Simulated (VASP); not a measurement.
Here is the system:

```
CeO2
1.0
    0.00000     2.69865     2.69865
    2.69865     0.00000     2.69865
    2.69865     2.69865     0.00000
Ce O
1 2
Direct
  0.00000   0.00000   0.00000
  0.25000   0.25000   0.25000
  0.75000   0.75000   0.75000
```

Level of theory: PBEsol GGA, VASP's PBE PAW potentials (set 64) (plane waves; VASP). Numerical set-up: 600 eV cut-off, 10×10×10 Γ-centred mesh, Gaussian smearing of 0.050 eV, potentials Ce O.

Each row applies one change to this cell, which was relaxed at other settings and keeps the small stress of the first row; at a fixed cut-off the stress holds a Pulay part, so it need not integrate to ΔE exactly. Stress is in GPa, positive when the cell is compressed; gaps are those on the k-mesh, and 0.00 means metallic.

```json
[
 {"change": "none", "ΔE (meV/atom)": "0.0", "σxx": "0.00", "σyy": "0.00", "σzz": "0.00", "largest shear component, with its sign (GPa)": "0.00", "largest force (eV/Å)": "0.000", "gap (eV)": "1.99"},
 {"change": "atom 3 (O) moved by 0.020 Å along z", "ΔE (meV/atom)": "0.5", "σxx": "0.02", "σyy": "0.02", "σzz": "0.04", "largest shear component, with its sign (GPa)": "0.15", "largest force (eV/Å)": "0.149", "gap (eV)": "1.98"},
 {"change": "atom 3 (O) moved by -0.020 Å along z", "ΔE (meV/atom)": "0.5", "σxx": "0.02", "σyy": "0.02", "σzz": "0.04", "largest shear component, with its sign (GPa)": "-0.15", "largest force (eV/Å)": "0.149", "gap (eV)": "1.98"},
 {"change": "atom 3 (O) moved by 0.040 Å along z", "ΔE (meV/atom)": "2.0", "σxx": "0.05", "σyy": "0.05", "σzz": "0.13", "largest shear component, with its sign (GPa)": "0.30", "largest force (eV/Å)": "0.298", "gap (eV)": "1.97"},
 {"change": "atom 3 (O) moved by -0.040 Å along z", "ΔE (meV/atom)": "2.0", "σxx": "0.06", "σyy": "0.06", "σzz": "0.14", "largest shear component, with its sign (GPa)": "-0.30", "largest force (eV/Å)": "0.298", "gap (eV)": "1.97"},
 {"change": "atom 3 (O) moved by 0.070 Å along z", "ΔE (meV/atom)": "6.1", "σxx": "0.16", "σyy": "0.16", "σzz": "0.39", "largest shear component, with its sign (GPa)": "0.53", "largest force (eV/Å)": "0.523", "gap (eV)": "1.96"},
 {"change": "atom 3 (O) moved by -0.070 Å along z", "ΔE (meV/atom)": "6.1", "σxx": "0.16", "σyy": "0.16", "σzz": "0.39", "largest shear component, with its sign (GPa)": "-0.53", "largest force (eV/Å)": "0.523", "gap (eV)": "1.96"},
 {"change": "atom 3 (O) moved by 0.100 Å along z", "ΔE (meV/atom)": "12.5", "σxx": "0.32", "σyy": "0.32", "σzz": "0.79", "largest shear component, with its sign (GPa)": "0.78", "largest force (eV/Å)": "0.751", "gap (eV)": "1.95"},
 {"change": "atom 3 (O) moved by -0.100 Å along z", "ΔE (meV/atom)": "12.5", "σxx": "0.32", "σyy": "0.32", "σzz": "0.79", "largest shear component, with its sign (GPa)": "-0.78", "largest force (eV/Å)": "0.751", "gap (eV)": "1.95"},
 {"change": "atom 3 (O) moved by 0.140 Å along z", "ΔE (meV/atom)": "24.5", "σxx": "0.63", "σyy": "0.63", "σzz": "1.55", "largest shear component, with its sign (GPa)": "1.16", "largest force (eV/Å)": "1.061", "gap (eV)": "1.94"},
 {"change": "atom 3 (O) moved by -0.140 Å along z", "ΔE (meV/atom)": "24.5", "σxx": "0.64", "σyy": "0.64", "σzz": "1.55", "largest shear component, with its sign (GPa)": "-1.16", "largest force (eV/Å)": "1.061", "gap (eV)": "1.94"},
 {"change": "atom 3 (O) moved by 0.180 Å along z", "ΔE (meV/atom)": "40.8", "σxx": "1.04", "σyy": "1.04", "σzz": "2.53", "largest shear component, with its sign (GPa)": "1.61", "largest force (eV/Å)": "1.381", "gap (eV)": "1.93"},
 {"change": "atom 3 (O) moved by -0.180 Å along z", "ΔE (meV/atom)": "40.8", "σxx": "1.05", "σyy": "1.05", "σzz": "2.54", "largest shear component, with its sign (GPa)": "-1.60", "largest force (eV/Å)": "1.381", "gap (eV)": "1.93"}
]
```

Failed runs are left out, and for metals the shear rows, which the mesh's noise covers.

The compound is CeO2 in the fluorite structure. The run is not spin-polarised, so no magnetic state was tried.
